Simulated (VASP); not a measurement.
## Sr2ZnSbN: structure and properties in VASP

Aim: relax Sr2ZnSbN, then compute properties on the relaxed cell. The steps: rough relaxation of the start cell, relaxing cell and atoms (PBEsol), density, ELF and potential (PBEsol), bands along the symmetry lines (PBEsol), density of states (PBEsol), core-level energies (PBEsol), optical spectrum (PBEsol) and total energy, forces and stress (PBEsol), changed input. The cell is invented: it takes the structure of a Materials Project entry for Sr2ZnSb2 (space group 187 there), with some of its atoms replaced by other elements, volume scaled by an estimate. It may not be a known or stable phase.

Program: VASP 6.6.1. Level of theory: PBEsol; plane waves and PAW (Sb, Sr_sv, Zn, N); invented cell. Results are calculated unless marked as measured.

## Step 1: Starting point

Before any relaxation, the start is as follows. It takes space group P-6m2 (No. 187, hexagonal). The conventional cell has a = 4.625 Å, b = 4.625 Å, c = 8.659 Å, α = 90.00°, β = 90.00°, γ = 120.00°. Nearest to Sb lie 3 Zn at 2.67 Å. Nearest to Sr lie 3 N at 3.24 Å. Nearest to Zn lie 3 Sb at 2.67 Å. Nearest to N lie 6 Sr at 3.24 Å. It derives from Sr2ZnSb2. it takes the structure of a Materials Project entry for Sr2ZnSb2 (space group 187 there), with some of its atoms replaced by other elements, volume scaled by an estimate. Farther neighbours and most contacts between anions are not listed.

Structure file:

```
Sb Sr Zn N
1.0
     4.62477    0.00000    0.00000
    -2.31238    4.00517    0.00000
     0.00000    0.00000    8.65930
Sb Sr Zn N
1 2 1 1
Direct
  0.00000 0.00000 0.00000
  0.33333 0.66667 0.71230
  0.33333 0.66667 0.28770
  0.66667 0.33333 0.00000
  0.66667 0.33333 0.50000
```

## Step 2: Rough relaxation of the start cell

The start is only an estimate, so a cheap relaxation brings it near a minimum before any careful run. PBEsol restores the gradient expansion of exchange and is tuned for the cells of solids.

Input file INCAR:

```
SYSTEM = Sr2ZnSbN
PREC = Normal
ENCUT = 520
EDIFF = 1E-05
NELM = 60
ISMEAR = 0
SIGMA = 0.05
LREAL = .FALSE.
ALGO = Fast
GGA = PS
NBANDS = 27
LORBIT = 11
LWAVE = .FALSE.
LCHARG = .FALSE.
KPAR = 2
IBRION = 2
NSW = 40
ISIF = 3
EDIFFG = -0.04
```

Input file POSCAR:

```
Sr2ZnSbN
1.0
    4.6247700000      0.0000000000      0.0000000000
   -2.3123850000      4.0051690000      0.0000000000
    0.0000000000      0.0000000000      8.6592980000
Sb Sr Zn N
1 2 1 1
Direct
    0.0000000000      0.0000000000      0.0000000000
    0.3333333300      0.6666666700      0.7122960000
    0.3333333300      0.6666666700      0.2877040000
    0.6666666700      0.3333333300      0.0000000000
    0.6666666700      0.3333333300      0.5000000000
```

Input file KPOINTS:

```
Automatic mesh
0
Gamma
4 4 2
0 0 0
```

PAW data sets: Sb, Sr_sv, Zn and N (PBE family, release 64).

The run is started by

```sh
$ mpirun -np 2 vasp_std
```

Log:

```text
[banner, memory and clock lines left out]
running    2 mpi-ranks, on    1 nodes
 distrk:  each k-point on    1 cores,    2 groups
 distr:  one band on    1 cores,    1 groups

 POSCAR found type information on POSCAR SbSrZnN
 POSCAR found :  4 types and       5 ions
|                                                                             |
|               ----> ADVICE to this user running VASP <----                  |
|                                                                             |
|     You enforced a specific xc type in the INCAR file but a different       |
|     [... a line on the potential file left out ...]
|     I HOPE YOU KNOW WHAT YOU ARE DOING!                                     |
|                                                                             |

 LDA part: xc-table for (Slater+PW92), standard interpolation
 POSCAR, INCAR and KPOINTS ok, starting setup
 FFT: planning ... GRIDC
 FFT: planning ... GRID_SOFT
 FFT: planning ... GRID
 WAVECAR not read
 entering main loop
       N       E                     dE             d eps       ncg     rms          rms(c)
DAV:   1     0.304143357724E+03    0.30414E+03   -0.18641E+04   432   0.143E+03
DAV:   2     0.154208875101E+02   -0.28872E+03   -0.28181E+03   477   0.344E+02
DAV:   3    -0.202280971698E+02   -0.35649E+02   -0.35381E+02   590   0.105E+02
DAV:   4    -0.227107153459E+02   -0.24826E+01   -0.24787E+01   720   0.200E+01
DAV:   5    -0.227529734486E+02   -0.42258E-01   -0.42238E-01   589   0.289E+00    0.159E+01
RMM:   6    -0.222277676006E+02    0.52521E+00   -0.11314E+01   458   0.136E+01    0.213E+01
RMM:   7    -0.189122661263E+02    0.33155E+01   -0.35990E+00   445   0.859E+00    0.885E+00
RMM:   8    -0.182989100313E+02    0.61336E+00   -0.82076E-01   490   0.391E+00    0.389E+00
RMM:   9    -0.182910971350E+02    0.78129E-02   -0.37862E-01   513   0.240E+00    0.113E+00
RMM:  10    -0.182773263623E+02    0.13771E-01   -0.59407E-02   559   0.900E-01    0.620E-01
RMM:  11    -0.182805801864E+02   -0.32538E-02   -0.20083E-02   556   0.557E-01    0.344E-01
RMM:  12    -0.182794110909E+02    0.11691E-02   -0.77414E-03   633   0.297E-01    0.911E-02
RMM:  13    -0.182798064338E+02   -0.39534E-03   -0.40219E-03   645   0.180E-01    0.109E-01
RMM:  14    -0.182799076731E+02   -0.10124E-03   -0.10845E-03   600   0.115E-01    0.451E-02
RMM:  15    -0.182799660990E+02   -0.58426E-04   -0.58442E-04   541   0.863E-02    0.396E-02
RMM:  16    -0.182799685621E+02   -0.24631E-05   -0.33049E-04   518   0.654E-02    0.185E-02
RMM:  17    -0.182799923795E+02   -0.23817E-04   -0.16903E-04   438   0.491E-02    0.244E-02
RMM:  18    -0.182799957521E+02   -0.33726E-05   -0.12471E-04   422   0.406E-02    0.403E-03
RMM:  19    -0.182800022520E+02   -0.64999E-05   -0.62558E-05   344   0.324E-02
   1 F= -.18280002E+02 E0= -.18275434E+02  d E =-.182800E+02
 curvature:   0.00 expect dE= 0.000E+00 dE for cont linesearch  0.000E+00
 trial: gam= 0.00000 g(F)=  0.158E+00 g(S)=  0.142E+01 ort = 0.000E+00 (trialstep = 0.100E+01)
 search vector abs. value=  0.157E+01
 bond charge predicted
       N       E                     dE             d eps       ncg     rms          rms(c)
DAV:   1    -0.389627075717E+02   -0.20683E+02   -0.30751E+02   520   0.147E+02    0.522E+01
RMM:   2    -0.315773896114E+02    0.73853E+01   -0.27391E+02   495   0.134E+02    0.295E+01
RMM:   3    -0.214641883906E+02    0.10113E+02   -0.47947E+01   446   0.450E+01    0.129E+01
RMM:   4    -0.195740647954E+02    0.18901E+01   -0.77136E+00   461   0.204E+01    0.957E+00
RMM:   5    -0.195299899955E+02    0.44075E-01   -0.10303E+00   486   0.642E+00    0.775E+00
RMM:   6    -0.194397096011E+02    0.90280E-01   -0.11593E+00   563   0.461E+00    0.257E+00
RMM:   7    -0.194159703897E+02    0.23739E-01   -0.45195E-01   544   0.400E+00    0.193E+00
RMM:   8    -0.194323775353E+02   -0.16407E-01   -0.18143E-01   614   0.195E+00    0.600E-01
RMM:   9    -0.194344539115E+02   -0.20764E-02   -0.54463E-02   663   0.101E+00    0.510E-01
RMM:  10    -0.194377714014E+02   -0.33175E-02   -0.23226E-02   683   0.612E-01    0.343E-01
RMM:  11    -0.194388336419E+02   -0.10622E-02   -0.11983E-02   654   0.488E-01    0.121E-01
RMM:  12    -0.194392958072E+02   -0.46217E-03   -0.47763E-03   651   0.308E-01    0.326E-02
RMM:  13    -0.194396137664E+02   -0.31796E-03   -0.28057E-03   643   0.215E-01    0.398E-02
RMM:  14    -0.194397555511E+02   -0.14178E-03   -0.13483E-03   601   0.162E-01    0.194E-02
RMM:  15    -0.194398557713E+02   -0.10022E-03   -0.84052E-04   581   0.119E-01    0.133E-02
RMM:  16    -0.194399119337E+02   -0.56162E-04   -0.48195E-04   537   0.899E-02    0.891E-03
RMM:  17    -0.194399462973E+02   -0.34364E-04   -0.30025E-04   491   0.703E-02    0.777E-03
RMM:  18    -0.194399682118E+02   -0.21915E-04   -0.19169E-04   448   0.571E-02    0.922E-03
RMM:  19    -0.194399833583E+02   -0.15147E-04   -0.13733E-04   408   0.479E-02    0.970E-03
RMM:  20    -0.194399934789E+02   -0.10121E-04   -0.95067E-05   386   0.413E-02    0.962E-03
   2 F= -.19440001E+02 E0= -.19438221E+02  d E =-.116000E+01
[... from here on, the cycles between the ionic steps are left out ...]
   3 F= -.19554644E+02 E0= -.19552846E+02  d E =-.127464E+01
   4 F= -.19821817E+02 E0= -.19821817E+02  d E =-.267173E+00
   5 F= -.19821918E+02 E0= -.19821918E+02  d E =-.267274E+00
   6 F= -.19927260E+02 E0= -.19927260E+02  d E =-.105342E+00
   7 F= -.19928024E+02 E0= -.19928024E+02  d E =-.106106E+00
   8 F= -.19975235E+02 E0= -.19975235E+02  d E =-.472109E-01
   9 F= -.19976065E+02 E0= -.19976065E+02  d E =-.480409E-01
  10 F= -.19981084E+02 E0= -.19981084E+02  d E =-.501892E-02
  11 F= -.19980777E+02 E0= -.19980777E+02  d E =-.471210E-02
  12 F= -.19981262E+02 E0= -.19981262E+02  d E =-.519760E-02
  13 F= -.19981279E+02 E0= -.19981279E+02  d E =-.521379E-02
 curvature:  -0.54 expect dE=-0.560E-03 dE for cont linesearch -0.473E-07
 trial: gam= 0.13231 g(F)=  0.709E-04 g(S)=  0.968E-03 ort = 0.277E-04 (trialstep = 0.119E+01)
 search vector abs. value=  0.120E-02
 bond charge predicted
       N       E                     dE             d eps       ncg     rms          rms(c)
DAV:   1    -0.199916972810E+02   -0.10417E-01   -0.25137E-01   490   0.479E+00    0.755E-01
RMM:   2    -0.199832653588E+02    0.84319E-02   -0.41479E-02   469   0.165E+00    0.275E-01
RMM:   3    -0.199817683646E+02    0.14970E-02   -0.40697E-03   467   0.458E-01    0.173E-01
RMM:   4    -0.199813407148E+02    0.42765E-03   -0.12546E-03   481   0.212E-01    0.149E-01
RMM:   5    -0.199813348977E+02    0.58171E-05   -0.48491E-04   556   0.116E-01    0.657E-02
RMM:   6    -0.199813449950E+02   -0.10097E-04   -0.15734E-04   523   0.660E-02    0.281E-02
RMM:   7    -0.199813463345E+02   -0.13395E-05   -0.54379E-05   417   0.447E-02
  14 F= -.19981346E+02 E0= -.19981346E+02  d E =-.677279E-04
 trial-energy change:   -0.000068  1 .order   -0.000254   -0.001242    0.000734
 step:   0.5808(harm=  0.7493)  dis= 0.00184  next Energy=   -19.981560 (dE=-0.281E-03)
 reached required accuracy - stopping structural energy minimisation
```

Run time: 66 s. Hardware: 2 MPI ranks of Intel Xeon 6975P-C (Granite Rapids), shared host; peak memory 0.44 GiB; 2.2 min of CPU time.

The logs omit lines about the potential files and the build; timing stands in the text.

From OUTCAR (step 2):

```text
ion  position               nearest neighbor table
   1  0.000  0.000  0.000-   4 2.67   4 2.67   4 2.67   2 3.65   3 3.65   2 3.65   3 3.65   2 3.65
                             3 3.65
   2  0.333  0.667  0.712-   5 3.24   5 3.24   5 3.24   1 3.65   4 3.65   1 3.65   4 3.65   4 3.65
                             1 3.65   3 3.68   3 4.98
   3  0.333  0.667  0.288-   5 3.24   5 3.24   5 3.24   1 3.65   4 3.65   1 3.65   4 3.65   4 3.65
                             1 3.65   2 3.68   2 4.98
   4  0.667  0.333  0.000-   1 2.67   1 2.67   1 2.67   3 3.65   2 3.65   3 3.65   2 3.65   3 3.65
                             2 3.65
   5  0.667  0.333  0.500-   2 3.24   3 3.24   2 3.24   3 3.24   2 3.24   3 3.24

  LATTYP: Found a hexagonal cell.
 ALAT       =     4.6247700000
 C/A-ratio  =     1.8723737613

 Subroutine GETGRP returns: Found 12 space group operations
 (whereof 12 operations were pure point group operations)

The static configuration has the point symmetry D_3h.

 Found      8 irreducible k-points:

   k-points           NKPTS =      8   k-points in BZ     NKDIM =      8   number of bands    NBANDS=     27

   dimension x,y,z NGX =    28 NGY =   28 NGZ =   48
   dimension x,y,z NGXF=    56 NGYF=   56 NGZF=   96

   ENCUT  =  520.0 eV  38.22 Ry    6.18 a.u.   8.60  8.60 16.10*2*pi/ulx,y,z

   NELECT =      42.0000    total number of electrons

 k-points in reciprocal lattice and weights: Automatic mesh
   0.00000000  0.00000000  0.00000000       0.031
   0.25000000  0.00000000  0.00000000       0.188
   0.50000000  0.00000000  0.00000000       0.094
   0.25000000  0.25000000  0.00000000       0.188
   0.00000000  0.00000000  0.50000000       0.031
   0.25000000  0.00000000  0.50000000       0.188
   0.50000000  0.00000000  0.50000000       0.094
   0.25000000  0.25000000  0.50000000       0.188

 average (electrostatic) potential at core
       1 -88.7789       2 -37.2914       3 -37.2914       4 -36.8945       5 -63.2933

 E-fermi :   3.5213

 k-point     1 :       0.0000    0.0000    0.0000
  band No.  band energies     occupation
    ...
     17       2.6684      2.00000
     18       2.6684      2.00000
     19       2.7828      2.00000
     20       3.2599      2.00000
     21       3.2599      2.00000
     22       4.3640      0.00000
     23       4.8765      0.00000
     24       6.1736      0.00000
     25       6.1736      0.00000
     26       6.5476      0.00000
    ...

 k-point     2 :       0.2500    0.0000    0.0000
  band No.  band energies     occupation
    ...
     17       0.2236      2.00000
     18       1.7178      2.00000
     19       2.4185      2.00000
     20       2.8228      2.00000
     21       3.0154      2.00000
     22       4.6397      0.00000
     23       5.7403      0.00000
     24       5.7467      0.00000
     25       7.0363      0.00000
     26       7.6006      0.00000
    ...

 k-point     3 :       0.5000    0.0000    0.0000
  band No.  band energies     occupation
    ...
     17       0.9367      2.00000
     18       1.3583      2.00000
     19       2.2114      2.00000
     20       2.4797      2.00000
     21       3.0321      2.00000
     22       4.0996      0.00000
     23       4.5299      0.00000
     24       6.5569      0.00000
     25       7.1359      0.00000
     26       7.8214      0.00000
    ...

  Total       -0.1637897     -0.1637898      0.0888142      0.0000000     -0.0000000      0.0000000
  in kB       -2.1026072     -2.1026078      1.1401290      0.0000000     -0.0000000      0.0000000
  external PRESSURE =      -1.0216953 kB  Pullay stress =       0.0000000 kB

  energy-cutoff  :      520.00
  volume of cell :      124.81
      direct lattice vectors                 reciprocal lattice vectors
     4.178973690  0.000000000 -0.000000000     0.239293203  0.138155977  0.000000000
    -2.089486845  3.619097859 -0.000000000    -0.000000000  0.276311954 -0.000000000
    -0.000000000  0.000000000  8.252188245     0.000000000  0.000000000  0.121179979

 POSITION                                       TOTAL-FORCE (eV/Angst)
 -----------------------------------------------------------------------------------
      0.00000      0.00000      0.00000        -0.000000      0.000000     -0.000000
     -0.00000      2.41273      5.57489        -0.000000     -0.000000      0.021595
     -0.00000      2.41273      2.67730         0.000000     -0.000000     -0.021595
      2.08949      1.20637      8.25219        -0.000000     -0.000000     -0.000000
      2.08949      1.20637      4.12609         0.000000      0.000000      0.000000
 -----------------------------------------------------------------------------------
    total drift:                                0.000016     -0.000001     -0.000000

  FREE ENERGIE OF THE ION-ELECTRON SYSTEM (eV)
  ---------------------------------------------------
  free  energy   TOTEN  =       -19.9813463345 eV

  energy  without entropy=      -19.9813463345  energy(sigma->0) =      -19.98134633

 reached required accuracy - stopping structural energy minimisation

 total charge
# of ion       s       p       d       tot
------------------------------------------
    1        1.092   1.518   0.032   2.642
    2        2.018   5.729   0.232   7.978
    3        2.018   5.729   0.232   7.978
    4        0.640   0.609   9.737  10.987
    5        1.247   2.194   0.000   3.440
--------------------------------------------------
tot          7.014  15.778  10.233  33.026

[... 3 further parts left out ...]
```

CONTCAR:

```
Sr2ZnSbN
   1.00000000000000
     4.1789736895640530    0.0000000000000000   -0.0000000000000000
    -2.0894868447820265    3.6190978591192162   -0.0000000000000000
    -0.0000000000000000    0.0000000000000000    8.2521882453282647
  Sb              Sr              Zn              N
     1     2     1     1
Direct
     0.0000000000000000    0.0000000000000000    0.0000000000000000
     0.3333333300000021    0.6666666699999979    0.6755645872074932
     0.3333333300000021    0.6666666699999979    0.3244354127925067
     0.6666666699999979    0.3333333300000021    1.0000000000000000
     0.6666666699999979    0.3333333300000021    0.5000000000000000
```

The gap is read on the k-mesh alone, so it is an upper bound where the band edges lie off the mesh. This relaxation is a rough one on cheap settings, only to bring the start near its minimum. The PAW data sets were made with PBE, which is usual practice but a small mismatch for other functionals. After so large a change of volume the plane waves of the start cell no longer fit, so the final stress carries a basis-set error. The run keeps the 12 symmetry operations of its start, so it cannot find a distortion of lower symmetry.

The steps of the relaxation:

| step | energy less that of the first step (eV) | largest force (eV/Å) | pressure (GPa) | volume (Å³) |
| --- | --- | --- | --- | --- |
| 1 | 0.0000 | 1.2798 | -6.98 | 160.40 |
| 2 | -1.1600 | 1.7599 | -2.47 | 130.08 |
| 3 | -1.2746 | 1.9506 | 2.15 | 118.72 |
| 4 | -1.5418 | 0.4490 | 3.07 | 115.26 |
| 5 | -1.5419 | 0.3786 | 3.10 | 115.14 |
| 6 | -1.6473 | 0.1106 | -0.54 | 123.10 |
| 7 | -1.6480 | 0.0871 | -0.90 | 124.01 |
| 8 | -1.6952 | 0.2330 | -0.28 | 124.67 |
| 9 | -1.6961 | 0.2549 | -0.19 | 124.75 |
| 10 | -1.7011 | 0.0803 | 0.13 | 124.22 |
| 11 | -1.7008 | 0.0387 | 0.30 | 123.91 |
| 12 | -1.7013 | 0.0000 | 0.26 | 124.07 |
| 13 | -1.7013 | 0.0271 | 0.23 | 124.11 |
| 14 | -1.7013 | 0.0216 | -0.10 | 124.81 |

| conventional cell, symmetrised | before | after | change |
| --- | --- | --- | --- |
| a (Å) | 4.625 | 4.179 | -9.6 % |
| b (Å) | 4.625 | 4.179 | -9.6 % |
| c (Å) | 8.659 | 8.252 | -4.7 % |
| volume (Å³/atom) | 32.08 | 24.96 | -22.2 % |

The atoms that moved most (Å, as changes of fractional coordinates times the final cell):

| atom | dx | dy | dz | length |
| --- | --- | --- | --- | --- |
| Sr2 | 0.000 | 0.000 | -0.303 | 0.303 |
| Sr3 | 0.000 | 0.000 | 0.303 | 0.303 |

Final coordinates:

```xyz
5
Lattice="4.1790 0.0000 0.0000 -2.0895 3.6191 0.0000 0.0000 0.0000 8.2522" Properties=species:S:1:pos:R:3 pbc="T T T"
Sb    0.0000    0.0000    0.0000
Sr    0.0000    2.4127    5.5749
Sr    0.0000    2.4127    2.6773
Zn    2.0895    1.2064    0.0000
N     2.0895    1.2064    4.1261
```

A gap read on the k-mesh alone can miss the band edges.

Numbers from this step:

```yaml
electrons: 42
bands: 27
irreducible_k_points: 8
symmetry_operations: 12
free_energy_toten: -19.98 eV
fermi_energy: 3.521 eV
pressure: -0.1022 GPa
metallic: no
valence_top_at_k: 0, 0, 0
conduction_bottom_at_k: 0.25, 0.25, 0.5
least_direct_gap_at_k: 0.25, 0.25, 0.5
scf_cycles_over_all_ionic_steps: 152
gap_on_the_k_mesh: 0.6043 eV
least_direct_gap_on_the_k_mesh: 0.7808 eV
```

It ends with a largest force of 0.022 eV/Å and a pressure of -0.10 GPa.

(Part 1 of 5 ends here.)

[Lines on the potential files, build, host, timing and source positions are cut from VASP's logs without a mark.]

[Logs are printed without paths, hosts, clocks, repeated set-up lines and the standing remarks that a program may print on its own settings, such as how far it seeks lower states.]

[Hosts, paths, dates, database ids (printed as entryN), source tags and the programs' standing remarks are cut or masked in the printed files.]

[A measured line is paired with the nearest computed mode of its activity, which favours agreement.]

[In band tables of VASP the shares of atoms and orbitals are scaled to a sum of 1 inside the atoms' spheres.]
